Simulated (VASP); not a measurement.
Computed with PBEsol GGA, VASP's PBE PAW potentials (set 64) (plane waves; VASP).

A VASP calculation is set up with these files.

### POSCAR
```
CoSi
1
   -1.6698921493     1.6698921493     3.8009619342
    1.6698921493    -1.6698921493     3.8009619342
    1.6532763071     1.6532763071    -3.8009619342
Co Si
2 2
Direct
  0.7079235001   0.7079235001   0.0000000000
  0.4579235001   0.9579235001   0.5000000000
  0.2080764999   0.2080764999   0.0000000000
  0.9580764999   0.4580764999   0.5000000000
```

INCAR:
```
# general
SYSTEM =CoSi
PREC   =Accurate
ENCUT  =480   # plane-wave cut-off (eV)
LREAL  =.False.   # projection in real space or not
LASPH  =.True.   # aspherical one-centre terms

# electronic loop
EDIFF  =1E-7   # SCF stop (eV)
NELM   =100
ALGO   =Normal   # blocked Davidson
LMAXMIX=4

# smearing
ISMEAR =1   # Methfessel-Paxton
SIGMA  =0.1   # width (eV)

# functional
GGA    =PS   # PBEsol

# ions
ISIF   =2

# output
LWAVE  =.False.
LCHARG =.False.
```

**KPOINTS**
```
Automatic mesh
0
Gamma
 12 12 12
0 0 0
```

POTCAR, in this order: Co Si (PBE.64 set). Program: vasp_std.

Problem. Estimate the energy per atom (σ→0), band gap (on the k-mesh).

Solution. 
| Quantity | Value |
|---|---|
| energy per atom (σ→0) | -7.253 eV/atom |
| band gap (on the k-mesh) | none (metal, semimetal or under 0.01 eV) |

OSZICAR:
```
...
DAV:   8    -0.290520660910E+02   -0.56748E-01   -0.18891E+00 10062   0.943E+00    0.195E+00
DAV:   9    -0.290145080624E+02    0.37558E-01   -0.12346E-01 13409   0.565E+00    0.673E-01
DAV:  10    -0.290119875697E+02    0.25205E-02   -0.62401E-03 14322   0.715E-01    0.136E-01
DAV:  11    -0.290118935402E+02    0.94029E-04   -0.65285E-04 13891   0.373E-01    0.608E-02
DAV:  12    -0.290118730196E+02    0.20521E-04   -0.54926E-05 14213   0.871E-02    0.174E-02
DAV:  13    -0.290118719097E+02    0.11099E-05   -0.68596E-06 15019   0.253E-02    0.776E-03
DAV:  14    -0.290118719180E+02   -0.83692E-08   -0.86679E-07 10506   0.115E-02
   1 F= -.29011872E+02 E0= -.29012408E+02  d E =0.160822E-02
```

The structure was generated: CoSi was started in the NbAs type (I4_1md), but relaxation took it out of that type, to a close-packed arrangement with eight Si and four Co atoms around each Co. This need not be its known phase. This cell was strained or had an atom moved on purpose. The run is not spin-polarised, so no magnetic state was tried.
